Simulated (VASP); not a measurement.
Method: PBE GGA with D3 dispersion (Becke-Johnson damping), VASP's PBE PAW potentials (set 64) (plane waves; VASP).

VASP input:

POSCAR:
```
SrTe
1
    0.0000000000     3.3123230542     3.3123230542
    3.3123230542     0.0000000000     3.3123230542
    3.3123230542     3.3123230542     0.0000000000
Sr Te
1 1
Direct
  0.0000000000   0.0000000000   0.0000000000
  0.5000000000   0.5000000000   0.5000000000
```

File KPOINTS:
```
Automatic
0
Gamma
 7 7 7
0 0 0
```

INCAR:
```
! general
SYSTEM =SrTe
PREC   =Accurate
ENCUT  =520
LREAL  =.False.
LASPH  =.True.

! electronic loop
EDIFF  =1E-7
NELM   =100
ALGO   =Normal
LMAXMIX=4

! smearing
ISMEAR =0
SIGMA  =0.05

! functional
GGA    =PE
IVDW   =12

! ions
ISIF   =2

! output
LWAVE  =.False.
LCHARG =.False.
```

POTCAR, in this order: Sr_sv Te (PBE.64 set). Program: vasp_std.

Output of the run:

File OUTCAR:
```
 ion  position               nearest neighbor table
   1  0.000  0.000  0.000-   2 3.31   2 3.31   2 3.31   2 3.31   2 3.31   2 3.31
   2  0.500  0.500  0.500-   1 3.31   1 3.31   1 3.31   1 3.31   1 3.31   1 3.31
  LATTYP: Found a face centered cubic cell.
 ALAT       =     6.6246461084
 Subroutine PRICEL returns:
 Original cell was already a primitive cell.
 Subroutine GETGRP returns: Found 48 space group operations
The static configuration has the point symmetry O_h .
The dynamic configuration has the point symmetry O_h .
 Subroutine INISYM returns: Found 48 space group operations
 Subroutine IBZKPT returns following result:
 Found     20 irreducible k-points:

 Following reciprocal coordinates:
            Coordinates               Weight
  0.000000  0.000000  0.000000      1.000000
  0.142857  0.000000  0.000000      8.000000
  0.285714  0.000000  0.000000      8.000000
  0.428571  0.000000  0.000000      8.000000
  0.142857  0.142857  0.000000      6.000000
  0.285714  0.142857  0.000000     24.000000
  0.428571  0.142857  0.000000     24.000000
 -0.428571  0.142857  0.000000     24.000000
 -0.285714  0.142857  0.000000     24.000000
...
```

**OSZICAR**
```
       N       E                     dE             d eps       ncg     rms          rms(c)
DAV:   1     0.685182870991E+02    0.68518E+02   -0.69475E+03   480   0.115E+03
DAV:   2    -0.409378908534E+01   -0.72612E+02   -0.68100E+02   568   0.203E+02
DAV:   3    -0.817228965276E+01   -0.40785E+01   -0.40463E+01   668   0.429E+01
DAV:   4    -0.833623568475E+01   -0.16395E+00   -0.16386E+00   748   0.834E+00
DAV:   5    -0.833887085835E+01   -0.26352E-02   -0.26350E-02   636   0.995E-01    0.157E+01
DAV:   6    -0.824779145636E+01    0.91079E-01   -0.18144E-01   600   0.256E+00    0.947E+00
DAV:   7    -0.825272416238E+01   -0.49327E-02   -0.20964E-01   648   0.317E+00    0.890E-01
DAV:   8    -0.825199151347E+01    0.73265E-03   -0.24713E-02   568   0.806E-01    0.273E-01
DAV:   9    -0.825225786624E+01   -0.26635E-03   -0.85455E-04   616   0.233E-01    0.816E-02
DAV:  10    -0.825243403686E+01   -0.17617E-03   -0.13841E-04   568   0.831E-02    0.207E-02
DAV:  11    -0.825245771040E+01   -0.23674E-04   -0.26623E-05   620   0.354E-02    0.215E-02
DAV:  12    -0.825245810144E+01   -0.39104E-06   -0.18630E-06   672   0.780E-03    0.166E-03
DAV:  13    -0.825245809839E+01    0.30468E-08   -0.15652E-07   596   0.252E-03
   1 F= -.89408881E+01 E0= -.89408881E+01  d E =-.728084E-18
```

File OUTCAR:
```
------------------------ aborting loop because EDIFF is reached ----------------------------------------
 Edisp (eV)   -0.68843
  FORCE on cell =-STRESS in cart. coord.  units (eV):
  Direction    XX          YY          ZZ          XY          YZ          ZX
  --------------------------------------------------------------------------------------
  Total      -0.00368    -0.00368    -0.00368     0.00000     0.00000     0.00000
  in kB      -0.08116    -0.08116    -0.08116     0.00000     0.00000     0.00000
  external pressure =       -0.08 kB  Pullay stress =        0.00 kB
  volume of cell :       72.68
      direct lattice vectors                 reciprocal lattice vectors
     0.000000000  3.312323054  3.312323054    -0.150951460  0.150951460  0.150951460
     3.312323054  0.000000000  3.312323054     0.150951460 -0.150951460  0.150951460
     3.312323054  3.312323054  0.000000000     0.150951460  0.150951460 -0.150951460
 POSITION                                       TOTAL-FORCE (eV/Angst)
 -----------------------------------------------------------------------------------
      0.00000      0.00000      0.00000         0.000000     -0.000000      0.000000
      3.31232      3.31232      3.31232        -0.000000      0.000000     -0.000000
 -----------------------------------------------------------------------------------
    total drift:                                0.000000      0.000000      0.000000
  FREE ENERGIE OF THE ION-ELECTRON SYSTEM (eV)
  ---------------------------------------------------
  free  energy   TOTEN  =        -8.9408880560 eV

  energy  without entropy=       -8.9408880560  energy(sigma->0) =       -8.94088806
```
(Selected blocks of OUTCAR.)

OUTCAR:
```
 val. band max:        2.9712905345   @ k =   0.0000   0.0000   0.0000

 cond. band min:       4.6763622780   @ k =   0.4286   0.4286   0.0000


 Fermi energy:         3.2604991612

 k-point     1 :       0.0000    0.0000    0.0000
  band No.  band energies     occupation
      1     -31.6687      2.00000
      2     -13.6662      2.00000
      3     -13.6662      2.00000
      4     -13.6662      2.00000
      5      -7.0596      2.00000
      6       2.9713      2.00000
      7       2.9713      2.00000
      8       2.9713      2.00000
      9       5.8968      0.00000
     10       6.2253      0.00000
     11       6.2253      0.00000
     12       6.2253      0.00000

 k-point     2 :       0.1429    0.0000    0.0000
  band No.  band energies     occupation
      1     -31.6678      2.00000
      2     -13.6931      2.00000
      3     -13.6673      2.00000
      4     -13.6673      2.00000
      5      -6.9438      2.00000
      6       2.1309      2.00000
      7       2.6765      2.00000
      8       2.6765      2.00000
      9       6.1206      0.00000
     10       6.4977      0.00000
     11       6.4977      0.00000
     12       6.9991      0.00000

 k-point     3 :       0.2857    0.0000    0.0000
  band No.  band energies     occupation
      1     -31.6658      2.00000
      2     -13.7520      2.00000
      3     -13.6699      2.00000
      4     -13.6699      2.00000
      5      -6.6675      2.00000
      6       0.9217      2.00000
      7       2.1782      2.00000
      8       2.1782      2.00000
      9       6.2659      0.00000
     10       7.1796      0.00000
     11       7.1796      0.00000
     12       8.5191      0.00000

 k-point     4 :       0.4286    0.0000    0.0000
  band No.  band energies     occupation
      1     -31.6642      2.00000
      2     -13.7976      2.00000
      3     -13.6719      2.00000
      4     -13.6719      2.00000
      5      -6.4250      2.00000
      6       0.1744      2.00000
...
```

Unless said otherwise, spin-orbit coupling is left out, though it shifts the bands of the heavy elements here.

The compound is SrTe in the rock salt structure. It was relaxed first.
